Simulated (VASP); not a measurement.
# Cu₁₂C: nudged elastic band

Cu₁₂C, slab, 13 atoms in the cell. PBE, nudged elastic band; PAW potentials Cu, C (PBE set).

Path: C hops from a fcc site to the next hcp site of Cu(111); Moving images: 3.

## Input

INCAR.step1:
```
SYSTEM = Cu12C
PREC = Normal
ENCUT = 400
EDIFF = 1E-6
ISMEAR = 1
SIGMA = 0.1
LREAL = .FALSE.
LASPH = .TRUE.
NELM = 100
ALGO = Normal
LWAVE = .FALSE.
LCHARG = .FALSE.
IBRION = 2
NSW = 100
ISIF = 2
EDIFFG = -0.02
POTIM = 0.5
KPAR = 6
```

INCAR.step3, as INCAR.step1 but for:
```
- IBRION = 2
- ISIF = 2
- EDIFFG = -0.02
- POTIM = 0.5
- KPAR = 6
+ IBRION = 1
+ POTIM = 0.3
+ EDIFFG = -0.05
+ SPRING = -5
+ IMAGES = 3
+ KPAR = 2
```

KPOINTS:
```
k-points
0
Gamma
  4 4 1
```

00/POSCAR:
```
Cu12C
1.0
    5.1123820280      0.0000000000      0.0000000000
    2.5561910140      4.4274527101      0.0000000000
    0.0000000000      0.0000000000     19.3442424462
Cu C
12 1
Selective dynamics
Direct
    0.1666666667      0.1666666667      0.3101698098  F F F
    0.6666666667      0.1666666667      0.3101698098  F F F
    0.1666666667      0.6666666667      0.3101698098  F F F
    0.6666666667      0.6666666667      0.3101698098  F F F
    0.8322127098      0.3338936451      0.4188127255  T T T
    0.3338936451      0.3338936451      0.4188127255  T T T
    0.8333333333      0.8333333333      0.4185586583  T T T
    0.3338936451      0.8322127098      0.4188127255  T T T
    0.9949625294      0.9949625294      0.5270094698  T T T
    0.5100749412      0.9949625294      0.5270094698  T T T
    0.9949625294      0.5100749412      0.5270094698  T T T
    0.5000000000      0.5000000000      0.5293860373  T T T
    0.1666666667      0.1666666667      0.5814483711  T T T
```

01/POSCAR:
```
Cu12C
1.0
    5.1123820280      0.0000000000      0.0000000000
    2.5561910140      4.4274527101      0.0000000000
    0.0000000000      0.0000000000     19.3442424462
Cu C
12 1
Selective dynamics
Direct
    0.1666666667      0.1666666667      0.3101698098  F F F
    0.6666666667      0.1666666667      0.3101698098  F F F
    0.1666666667      0.6666666667      0.3101698098  F F F
    0.6666666667      0.6666666667      0.3101698098  F F F
    0.8324153649      0.3337923555      0.4184940378  T T T
    0.3338702913      0.3336870112      0.4189756370  T T T
    0.8331483152      0.8334223498      0.4187137798  T T T
    0.3338703657      0.8324426887      0.4189756392  T T T
    0.9961321507      0.9891288867      0.5260771584  T T T
    0.5073610476      0.9963188559      0.5276612456  T T T
    0.9961322349      0.5147385910      0.5260772275  T T T
    0.4969413401      0.5015302150      0.5289328768  T T T
    0.0837193168      0.2081438426      0.5839367889  T T T
```

02/POSCAR:
```
Cu12C
1.0
    5.1123820280      0.0000000000      0.0000000000
    2.5561910140      4.4274527101      0.0000000000
    0.0000000000      0.0000000000     19.3442424462
Cu C
12 1
Selective dynamics
Direct
    0.1666666667      0.1666666667      0.3101698098  F F F
    0.6666666667      0.1666666667      0.3101698098  F F F
    0.1666666667      0.6666666667      0.3101698098  F F F
    0.6666666667      0.6666666667      0.3101698098  F F F
    0.8326934255      0.3336533878      0.4182320927  T T T
    0.3338307551      0.3334771187      0.4191522966  T T T
    0.8330766266      0.8334576518      0.4189258775  T T T
    0.3338308500      0.8326921175      0.4191523012  T T T
    1.0004894367      0.9844222280      0.5257317899  T T T
    0.5048313263      0.9975834227      0.5283154578  T T T
    1.0004893707      0.5150878799      0.5257318959  T T T
    0.4942003732      0.5029010055      0.5285078363  T T T
   -0.0001437731      0.2500757762      0.5849790013  T T T
```

03/POSCAR:
```
Cu12C
1.0
    5.1123820280      0.0000000000      0.0000000000
    2.5561910140      4.4274527101      0.0000000000
    0.0000000000      0.0000000000     19.3442424462
Cu C
12 1
Selective dynamics
Direct
    0.1666666667      0.1666666667      0.3101698098  F F F
    0.6666666667      0.1666666667      0.3101698098  F F F
    0.1666666667      0.6666666667      0.3101698098  F F F
    0.6666666667      0.6666666667      0.3101698098  F F F
    0.8330162226      0.3334922053      0.4180063761  T T T
    0.3336501675      0.3333766989      0.4193744451  T T T
    0.8331918091      0.8333995552      0.4192573806  T T T
    0.3336502565      0.8329731247      0.4193744490  T T T
    1.0048646936      0.9839911727      0.5263916148  T T T
    0.5025582225      0.9987200029      0.5289612184  T T T
    1.0048644632      0.5111438021      0.5263917078  T T T
    0.4912025035      0.5043996282      0.5280754601  T T T
   -0.0839126036      0.2919608327      0.5837273296  T T T
```

04/POSCAR:
```
Cu12C
1.0
    5.1123820280      0.0000000000      0.0000000000
    2.5561910140      4.4274527101      0.0000000000
    0.0000000000      0.0000000000     19.3442424462
Cu C
12 1
Selective dynamics
Direct
    0.1666666667      0.1666666667      0.3101698098  F F F
    0.6666666667      0.1666666667      0.3101698098  F F F
    0.1666666667      0.6666666667      0.3101698098  F F F
    0.6666666667      0.6666666667      0.3101698098  F F F
    0.8333333333      0.3333333333      0.4178115807  T T T
    0.3333178882      0.3333642235      0.4196540404  T T T
    0.8333642235      0.8333178882      0.4196540404  T T T
    0.3333178882      0.8333178882      0.4196540404  T T T
    1.0060426956      0.9879146088      0.5276529174  T T T
    0.5000000000      1.0000000000      0.5296515866  T T T
    1.0060426956      0.5060426956      0.5276529174  T T T
    0.4879146088      0.5060426956      0.5276529174  T T T
   -0.1666666667      0.3333333333      0.5810339126  T T T
```

POSCAR.step1:
```
Cu12C
1.0
    5.1123820280      0.0000000000      0.0000000000
    2.5561910140      4.4274527101      0.0000000000
    0.0000000000      0.0000000000     19.3442424462
Cu C
12 1
Selective dynamics
Direct
    0.1666666667      0.1666666667      0.3101698098  F F F
    0.6666666667      0.1666666667      0.3101698098  F F F
    0.1666666667      0.6666666667      0.3101698098  F F F
    0.6666666667      0.6666666667      0.3101698098  F F F
   -0.1666666667      0.3333333333      0.4180634752  T T T
    0.3333333333      0.3333333333      0.4180634752  T T T
   -0.1666666667      0.8333333333      0.4180634752  T T T
    0.3333333333      0.8333333333      0.4180634752  T T T
    0.0000000000      0.0000000000      0.5259571407  T T T
    0.5000000000      0.0000000000      0.5259571407  T T T
    0.0000000000      0.5000000000      0.5259571407  T T T
    0.5000000000      0.5000000000      0.5259571407  T T T
    0.1666666667      0.1666666667      0.6017279725  T T T
```

POSCAR.step2:
```
Cu12C
1.0
    5.1123820280      0.0000000000      0.0000000000
    2.5561910140      4.4274527101      0.0000000000
    0.0000000000      0.0000000000     19.3442424462
Cu C
12 1
Selective dynamics
Direct
    0.1666666667      0.1666666667      0.3101698098  F F F
    0.6666666667      0.1666666667      0.3101698098  F F F
    0.1666666667      0.6666666667      0.3101698098  F F F
    0.6666666667      0.6666666667      0.3101698098  F F F
   -0.1666666667      0.3333333333      0.4180634752  T T T
    0.3333333333      0.3333333333      0.4180634752  T T T
   -0.1666666667      0.8333333333      0.4180634752  T T T
    0.3333333333      0.8333333333      0.4180634752  T T T
    0.0000000000      0.0000000000      0.5259571407  T T T
    0.5000000000      0.0000000000      0.5259571407  T T T
    0.0000000000      0.5000000000      0.5259571407  T T T
    0.5000000000      0.5000000000      0.5259571407  T T T
   -0.1666666667      0.3333333333      0.6017279725  T T T
```

Commands (each step's output is kept before the next begins):
```
cat potpaw_PBE.64/Cu/POTCAR potpaw_PBE.64/C/POTCAR > POTCAR
cp INCAR.step1 INCAR
cp POSCAR.step1 POSCAR
mpirun -np 6 vasp_std > vasp.out
cp POSCAR.step2 POSCAR
mpirun -np 6 vasp_std > vasp.out
# 00 and 04 hold the relaxed ends; the images between are interpolated (pair-distance (IDPP))
cp INCAR.step3 INCAR
mpirun -np 6 vasp_std > vasp.out
```

## Result

- Barrier (eV): 0.238
- Barrier of the reverse step (eV): 0.193
- Energy of the second end over the first (eV): 0.045
- Top of the path (share of its length): 0.51
- Length of the path (Å): 2.11
- Steps of the band: 16
- Ionic steps, all stages: 56
- Electronic steps, all stages: 961

Energy along the relaxed band:

| Image | Distance along the path (Å) | Energy above the first end (eV) | Slope along the path (eV/Å) | Largest force across the path (eV/Å) |
|---|---|---|---|---|
| 0 | 0.000 | 0.000 | relaxed end |  |
| 1 | 0.534 | 0.098 | 0.384 | 0.043 |
| 2 | 1.062 | 0.238 | 0.009 | 0.046 |
| 3 | 1.584 | 0.130 | -0.344 | 0.030 |
| 4 | 2.110 | 0.045 | relaxed end |  |

The slab is face-centred cubic Cu(111), in-plane cell 5.11 × 5.11 Å, with 4 × 4 k points.

Limits: the slab is thin and the surface cell small, so the value carries both errors.

VASP 6.6.1 took 2597 s on 6 cores (AMD EPYC 7R43 (Zen 3)), a shared host.
